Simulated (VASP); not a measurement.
The cell holds one Al (fcc) (210) slab, with vacuum along c, ions free to move until forces fall under 0.03 eV/Å, no reconstruction beyond this cell, dipole correction on.

```xyz
10
Lattice="4.9428 0.0000 0.0000 3.2952 3.6841 0.0000 0.0000 0.0000 23.9715" Properties=species:S:1:pos:R:3 pbc="T T T"
Al     5.1761     2.3148     8.0068
Al     7.6599     3.4256     8.6810
Al     1.9440     0.8694     9.7175
Al     4.4224     1.9777    10.6194
Al     6.9842     3.1234    11.5200
Al     1.2538     0.5607    12.4516
Al     3.8156     1.7064    13.3522
Al     6.2939     2.8147    14.2540
Al     0.5781     0.2585    15.2906
Al     3.0619     1.3693    15.9647
```

Level of theory: PBE GGA, VASP's PBE PAW potentials (set 64) (plane waves; VASP). Run with 400 eV cut-off, 8×8×1 Γ-centred mesh, first-order Methfessel-Paxton smearing of 0.10 eV, potentials Al.

Slab and bulk use different k-meshes, so the surface energy is good to a few per cent at best.

Problem. Predict its surface energy, work function, band gap (on the k-mesh).

Solution. 
```yaml
surface_energy: 1.03 J/m²
work_function: 4.19 eV
band gap (on the k-mesh): none (metal, semimetal or under 0.01 eV)
```

The cell is a thin slab with vacuum, built from Al (fcc): (210) face.
